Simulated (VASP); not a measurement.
# SmS (Pm-3m) in VASP: a series of runs

Runs on SmS. Level: LDA+U. Tasks: single point.

Program: VASP 6.6.1. These are calculated values, not measurements. Logs are shortened: lines on timing, memory, paths and dates and some standing lists are left out, and cuts for length are marked.

## 1. The cell of the first run

It takes space group Pm-3m (No. 221, cubic). Conventional cell: a = 3.619 Å, b = 3.619 Å, c = 3.619 Å, α = 90.00°, β = 90.00°, γ = 90.00°. Sm (site symmetry m-3m) has 8 S at 3.13 Å and 6 Sm at 3.62 Å within 4.1 Å. S (site symmetry m-3m) has 8 Sm at 3.13 Å and 6 S at 3.62 Å within 4.1 Å.

## 2. Single point, LDA+U, collinear spin, ferromagnetic start

The input, INCAR:

```
SYSTEM = SmS
PREC = Accurate ; ENCUT = 600
EDIFF = 1E-6 ; ISMEAR = 0
SIGMA = 0.05 ; LREAL = .FALSE.
LASPH = .TRUE. ; NELM = 200
ALGO = Normal ; ISIF = 2
LWAVE = .FALSE. ; LCHARG = .FALSE.
ISPIN = 2 ; MAGMOM = 6 0
LORBIT = 11 ; LMAXMIX = 6
LDAU = .TRUE. ; LDAUTYPE = 2
LDAUL = 3 -1 ; LDAUU = 6 0
LDAUJ = 0 0 ; LDAUPRINT = 1
GGA = CA ; NBANDS = 22
GGA_COMPAT = .FALSE.
```

The input, KPOINTS:

```
Automatic mesh
0
G
  5 5 5
  0 0 0
```

The input, POSCAR:

```
SmS
1.0
    3.6191093100      0.0000000000      0.0000000000
    0.0000000000      3.6191093100      0.0000000000
    0.0000000000      0.0000000000      3.6191093100
Sm S
1 1
Direct
    0.0000000000      0.0000000000      0.0000000000
    0.5000000000      0.5000000000      0.5000000000
```

Potentials or basis: VASP PAW PBE potentials, release 64 (Sm, S).

Started as:

```console
$ cat potpaw_PBE.64/Sm/POTCAR potpaw_PBE.64/S/POTCAR > POTCAR
$ mpirun -np 1 vasp_std > vasp.out
```

OUTCAR:

```text
SYSTEM = SmS
   PREC = Accurate
   ENCUT = 600
   EDIFF = 1E-6
   ISMEAR = 0
   LREAL = .FALSE.
   LASPH = .TRUE.
   NELM = 200
   ISIF = 2
   ISPIN = 2
   LORBIT = 11
   GGA = CA

 ion  position               nearest neighbor table
   1  0.000  0.000  0.000-   2 3.13   2 3.13   2 3.13   2 3.13   2 3.13   2 3.13   2 3.13   2 3.13

   2  0.500  0.500  0.500-   1 3.13   1 3.13   1 3.13   1 3.13   1 3.13   1 3.13   1 3.13   1 3.13

  LATTYP: Found a simple cubic cell.
 ALAT       =     3.6191093100

  Lattice vectors:

 A1 = (   3.6191093100,   0.0000000000,   0.0000000000)
 A2 = (   0.0000000000,   3.6191093100,   0.0000000000)
 A3 = (   0.0000000000,   0.0000000000,   3.6191093100)

Analysis of symmetry for initial positions (statically):
=====================================================================
 Subroutine PRICEL returns:
 Original cell was already a primitive cell.

 Routine SETGRP: Setting up the symmetry group for a
 simple cubic supercell.

 Subroutine GETGRP returns: Found 48 space group operations
 (whereof 48 operations were pure point group operations)
 out of a pool of 48 trial point group operations.

The static configuration has the point symmetry O_h .

Analysis of symmetry for dynamics (positions and initial velocities):
=====================================================================
 Subroutine PRICEL returns:
 Original cell was already a primitive cell.

 Routine SETGRP: Setting up the symmetry group for a
 simple cubic supercell.

 Subroutine GETGRP returns: Found 48 space group operations
 (whereof 48 operations were pure point group operations)
 out of a pool of 48 trial point group operations.

The dynamic configuration has the point symmetry O_h .

Analysis of structural, dynamic, and magnetic symmetry:
=====================================================================
 Subroutine PRICEL returns:
 Original cell was already a primitive cell.

 Routine SETGRP: Setting up the symmetry group for a
 simple cubic supercell.

 Subroutine GETGRP returns: Found 48 space group operations
 (whereof 48 operations were pure point group operations)
 out of a pool of 48 trial point group operations.

The overall configuration has the point symmetry O_h .

 Subroutine INISYM returns: Found 48 space group operations
 (whereof 48 operations are pure point group operations),
 and found     1 'primitive' translations

----------------------------------------------------------------------------------------

                                     Primitive cell

  volume of cell :      47.4029

  direct lattice vectors                    reciprocal lattice vectors
     3.619109310  0.000000000  0.000000000     0.276311079  0.000000000  0.000000000
     0.000000000  3.619109310  0.000000000     0.000000000  0.276311079  0.000000000
     0.000000000  0.000000000  3.619109310     0.000000000  0.000000000  0.276311079

  length of vectors
     3.619109310  3.619109310  3.619109310     0.276311079  0.276311079  0.276311079

[... 114 lines left out ...]
  0.9661 -0.0000 -0.0056 -0.0000  0.0000  0.0000 -0.0000
 -0.0000  0.0070 -0.0000  0.0000  0.0000  0.0000 -0.0000
 -0.0056 -0.0000  0.9690  0.0000  0.0000 -0.0000 -0.0000
 -0.0000  0.0000  0.0000  0.9617 -0.0000 -0.0000  0.0000
  0.0000  0.0000  0.0000 -0.0000  0.9690 -0.0000  0.0056
  0.0000  0.0000 -0.0000 -0.0000 -0.0000  0.9733  0.0000
 -0.0000 -0.0000 -0.0000  0.0000  0.0056  0.0000  0.9661

spin component  2

  0.0011  0.0000  0.0001 -0.0000 -0.0000 -0.0000 -0.0000
  0.0000  0.0050 -0.0000  0.0000 -0.0000 -0.0000  0.0000
  0.0001 -0.0000  0.0010 -0.0000  0.0000  0.0000  0.0000
 -0.0000  0.0000 -0.0000  0.0011  0.0000  0.0000 -0.0000
 -0.0000 -0.0000  0.0000  0.0000  0.0010  0.0000 -0.0001
 -0.0000 -0.0000  0.0000  0.0000  0.0000  0.0009 -0.0000
 -0.0000  0.0000  0.0000 -0.0000 -0.0001 -0.0000  0.0011

 occupancies and eigenvectors

  o =  0.0009  v =  0.0000  0.0000  0.0000  0.0000  0.0000  0.0000  0.0000 -0.6124  0.0000  0.7906  0.0000 -0.0030 -0.0008 -0.0024      0.0000  0.0000  0.0000  0.0000  0.0000  0.0000  0.0000  0.0000  0.0000  0.0000  0.0000  0.0000  0.0000  0.0000
  o =  0.0009  v =  0.0000  0.0000  0.0000  0.0000  0.0000  0.0000  0.0000 -0.0024 -0.0000  0.0030 -0.0000  0.7906  0.0002  0.6124      0.0000  0.0000  0.0000  0.0000  0.0000  0.0000  0.0000  0.0000  0.0000  0.0000  0.0000  0.0000  0.0000  0.0000
  o =  0.0009  v =  0.0000  0.0000  0.0000  0.0000  0.0000  0.0000  0.0000  0.0005 -0.0000 -0.0006  0.0000  0.0001 -1.0000  0.0001      0.0000  0.0000  0.0000  0.0000  0.0000  0.0000  0.0000  0.0000  0.0000  0.0000  0.0000  0.0000  0.0000  0.0000
  o =  0.0011  v =  0.0000  0.0000  0.0000  0.0000  0.0000  0.0000  0.0000  0.0001 -0.0000  0.0001  1.0000 -0.0001  0.0000  0.0002      0.0000  0.0000  0.0000  0.0000  0.0000  0.0000  0.0000  0.0000  0.0000  0.0000  0.0000  0.0000  0.0000  0.0000
  o =  0.0011  v =  0.0000  0.0000  0.0000  0.0000  0.0000  0.0000  0.0000  0.0008  0.0000  0.0006  0.0002  0.6124  0.0000 -0.7906      0.0000  0.0000  0.0000  0.0000  0.0000  0.0000  0.0000  0.0000  0.0000  0.0000  0.0000  0.0000  0.0000  0.0000
  o =  0.0011  v =  0.0000  0.0000  0.0000  0.0000  0.0000  0.0000  0.0000 -0.7906  0.0000 -0.6124  0.0002  0.0006  0.0000 -0.0008      0.0000  0.0000  0.0000  0.0000  0.0000  0.0000  0.0000  0.0000  0.0000  0.0000  0.0000  0.0000  0.0000  0.0000
  o =  0.0050  v =  0.0000  0.0000  0.0000  0.0000  0.0000  0.0000  0.0000  0.0000  1.0000  0.0000 -0.0000 -0.0000 -0.0000  0.0000      0.0000  0.0000  0.0000  0.0000  0.0000  0.0000  0.0000  0.0000  0.0000  0.0000  0.0000  0.0000  0.0000  0.0000
  o =  0.0070  v =  0.0000  1.0000  0.0000 -0.0000  0.0000  0.0000 -0.0000  0.0000  0.0000  0.0000  0.0000  0.0000  0.0000  0.0000      0.0000  0.0000  0.0000  0.0000  0.0000  0.0000  0.0000  0.0000  0.0000  0.0000  0.0000  0.0000  0.0000  0.0000
  o =  0.9617  v =  0.7906 -0.0000  0.6124 -0.0001 -0.0011  0.0000  0.0014  0.0000  0.0000  0.0000  0.0000  0.0000  0.0000  0.0000      0.0000  0.0000  0.0000  0.0000  0.0000  0.0000  0.0000  0.0000  0.0000  0.0000  0.0000  0.0000  0.0000  0.0000
  o =  0.9617  v = -0.0014 -0.0000 -0.0011 -0.0083 -0.6124  0.0000  0.7905  0.0000  0.0000  0.0000  0.0000  0.0000  0.0000  0.0000      0.0000  0.0000  0.0000  0.0000  0.0000  0.0000  0.0000  0.0000  0.0000  0.0000  0.0000  0.0000  0.0000  0.0000
  o =  0.9617  v =  0.0000  0.0000  0.0000  1.0000 -0.0051  0.0000  0.0066  0.0000  0.0000  0.0000  0.0000  0.0000  0.0000  0.0000      0.0000  0.0000  0.0000  0.0000  0.0000  0.0000  0.0000  0.0000  0.0000  0.0000  0.0000  0.0000  0.0000  0.0000
  o =  0.9733  v = -0.0003  0.0000  0.0004 -0.0000 -0.0129  0.9999 -0.0100  0.0000  0.0000  0.0000  0.0000  0.0000  0.0000  0.0000      0.0000  0.0000  0.0000  0.0000  0.0000  0.0000  0.0000  0.0000  0.0000  0.0000  0.0000  0.0000  0.0000  0.0000
  o =  0.9733  v =  0.6124  0.0000 -0.7906 -0.0000  0.0021  0.0006  0.0016  0.0000  0.0000  0.0000  0.0000  0.0000  0.0000  0.0000      0.0000  0.0000  0.0000  0.0000  0.0000  0.0000  0.0000  0.0000  0.0000  0.0000  0.0000  0.0000  0.0000  0.0000
  o =  0.9733  v =  0.0016 -0.0000 -0.0021  0.0000 -0.7905 -0.0163 -0.6123  0.0000  0.0000  0.0000  0.0000  0.0000  0.0000  0.0000      0.0000  0.0000  0.0000  0.0000  0.0000  0.0000  0.0000  0.0000  0.0000  0.0000  0.0000  0.0000  0.0000  0.0000

 number of electron      22.0000008 magnetization       6.0000012

 Free energy of the ion-electron system (eV)
  ---------------------------------------------------
  ext. energy  EPLUGINS =         0.00000000
  ---------------------------------------------------
  free energy    TOTEN  =       -16.94799837 eV

  energy without entropy =      -16.94762481  energy(sigma->0) =      -16.94781159

 E-fermi :   4.1482     XC(G=0): -10.5930

 val. band max:        4.1121785340   @ k =   0.0000   0.0000   0.0000
 cond. band min:       4.1742164046   @ k =   0.0000   0.0000   0.0000
 fundamental gap:      0.0620378706
 Fermi energy:         4.1482151367

 spin component 1

 k-point     1 :       0.0000    0.0000    0.0000
  band No.  band energies     occupation
      1     -34.2689      1.00000
      2     -14.0005      1.00000
      3     -14.0005      1.00000
      4     -14.0005      1.00000
      5      -8.5188      1.00000
      6       2.5376      1.00000
[... 239 lines left out ...]
     21      11.2703      0.00000
     22      13.0725      0.00000
 Fermi energy:         4.1482151367

 spin component 2

 k-point     1 :       0.0000    0.0000    0.0000
  band No.  band energies     occupation
      1     -31.8341      1.00000
      2     -12.1469      1.00000
      3     -12.1469      1.00000
      4     -12.1469      1.00000
      5      -8.5017      1.00000
      6       2.9668      1.00000
[... 239 lines left out ...]
     21      13.2330      0.00000
     22      14.0510      0.00000

------------------------ aborting loop because EDIFF is reached ----------------------------------------

  FORCE on cell =-STRESS in cart. coord.  units (eV):
  Direction    XX          YY          ZZ          XY          YZ          ZX
  --------------------------------------------------------------------------------------
  -------------------------------------------------------------------------------------
  Total       -1.2678613     -1.2678613     -1.2678613      0.0000000      0.0000000     -0.0000000
  in kB      -42.8526060    -42.8526060    -42.8526060      0.0000000      0.0000000     -0.0000000
  external PRESSURE =     -42.8526060 kB  Pullay stress =       0.0000000 kB

 VOLUME and BASIS-vectors are now :
 -----------------------------------------------------------------------------
  energy-cutoff  :      600.00
  volume of cell :       47.40
      direct lattice vectors                 reciprocal lattice vectors
     3.619109310  0.000000000  0.000000000     0.276311079  0.000000000  0.000000000
     0.000000000  3.619109310  0.000000000     0.000000000  0.276311079  0.000000000
     0.000000000  0.000000000  3.619109310     0.000000000  0.000000000  0.276311079

 POSITION                                       TOTAL-FORCE (eV/Angst)
 -----------------------------------------------------------------------------------
      0.00000      0.00000      0.00000         0.000000      0.000000      0.000000
      1.80955      1.80955      1.80955         0.000000      0.000000      0.000000
 -----------------------------------------------------------------------------------
    total drift:                                0.000000     -0.000000     -0.000000

  FREE ENERGIE OF THE ION-ELECTRON SYSTEM (eV)
  ---------------------------------------------------
  free  energy   TOTEN  =       -16.9479983682 eV

  energy  without entropy=      -16.9476248118  energy(sigma->0) =      -16.94781159

 total charge

# of ion       s       p       d       f       tot
--------------------------------------------------
    1        2.017   5.636   0.254   5.815  13.721
    2        1.310   2.393   0.000   0.000   3.703
--------------------------------------------------
tot          3.327   8.028   0.254   5.815  17.424

 magnetization (x)

# of ion       s       p       d       f       tot
--------------------------------------------------
    1       -0.010  -0.070   0.042   5.794   5.756
    2       -0.004  -0.044   0.000   0.000  -0.048
--------------------------------------------------
tot         -0.014  -0.114   0.042   5.794   5.709
```

Wall time 52 s (1 thread of Intel Xeon 8481C, shared host); peak memory 0.18 GiB.

Results:

```yaml
Free_energy: -16.9480 eV
Pressure: -4.3 GPa
Band_gap_on_the_k_mesh: 0.06 eV
Net_moment: 6.00 μB per cell
Site_moments: Sm +5.76; S -0.05 μB
Valence_electrons_inside_the_program's_atomic_spheres: Sm 13.72; S 3.70
```

Eigenvalues of the final occupation matrices:
```tsv
site	spin	trace	eigenvalues
site 1 f	1	5.81	0.01 0.96 0.96 0.96 0.97 0.97 0.97
site 1 f	2	0.01	0.00 0.00 0.00 0.00 0.00 0.00 0.01
```

Caveat: the magnetic or orbital state may not be the lowest; the cell stands under tension; the PAW data sets were made with another functional, which shifts forces and pressure a little; spin-orbit coupling is left out, which moves the levels of the heavy elements; an odd mesh through Γ misses points on the zone boundary, where band edges can lie.

## 3. Single point, LDA+U, collinear spin, ferromagnetic start

The input, INCAR:

```
PREC = Accurate ; ENCUT = 600
EDIFF = 1E-6 ; ISMEAR = 0
SIGMA = 0.05 ; LREAL = False
LASPH = True ; NELM = 200
ALGO = Normal ; ISIF = 2
LWAVE = False ; LCHARG = False
ISPIN = 2 ; MAGMOM = 6 0
LORBIT = 11 ; LMAXMIX = 6
LDAU = True ; LDAUTYPE = 2
LDAUL = 3 -1 ; LDAUU = 6 0
LDAUJ = 0 0 ; LDAUPRINT = 1
GGA = CA ; NBANDS = 22
GGA_COMPAT = False
```

The input, KPOINTS:

```
regular mesh
0
Gamma
  5 5 5
```

POSCAR is that of step 2.

Potentials or basis: VASP PAW PBE potentials, release 64 (Sm, S).

Started as:

```console
$ cat potpaw_PBE.64/Sm/POTCAR potpaw_PBE.64/S/POTCAR > POTCAR
$ mpirun -np 1 vasp_std > vasp.out
```

It took 24 s on 1 thread of Intel Xeon 8481C, shared host; peak memory 0.18 GiB.

Results (log left out):

| Quantity | Value |
| --- | --- |
| Free energy | -16.9480 eV |
| Pressure | -4.3 GPa |
| Band gap on the k mesh | 0.06 eV |
| Net moment | 6.00 μB per cell |
| Site moments | Sm +5.76; S -0.05 μB |
| Valence electrons inside the program's atomic spheres | Sm 13.72; S 3.70 |

Levels at points of the mesh, in eV from the valence-band top:
Spin up:
```csv
k point,band 12,band 13,band 14,band 15,band 16,band 17
"(0.00, 0.00, 0.00)",0.00,0.00,0.00,0.06,0.06,2.26
```
Spin down:
| k point | band 4 | band 5 | band 6 | band 7 | band 8 | band 9 | band 10 | band 11 | band 12 | band 13 |
| --- | --- | --- | --- | --- | --- | --- | --- | --- | --- | --- |
| (0.00, 0.00, 0.00) | -16.26 | -12.61 | -1.15 | -1.15 | -1.15 | 0.65 | 0.65 | 2.70 | 6.12 | 6.12 |

Eigenvalues of the final occupation matrices:
```tsv
site	spin	trace	eigenvalues
site 1 f	1	5.81	0.01 0.96 0.96 0.96 0.97 0.97 0.97
site 1 f	2	0.01	0.00 0.00 0.00 0.00 0.00 0.00 0.01
```

Caveat: the magnetic or orbital state may not be the lowest; the cell stands under tension; the PAW data sets were made with another functional, which shifts forces and pressure a little; spin-orbit coupling is left out, which moves the levels of the heavy elements; an odd mesh through Γ misses points on the zone boundary, where band edges can lie.
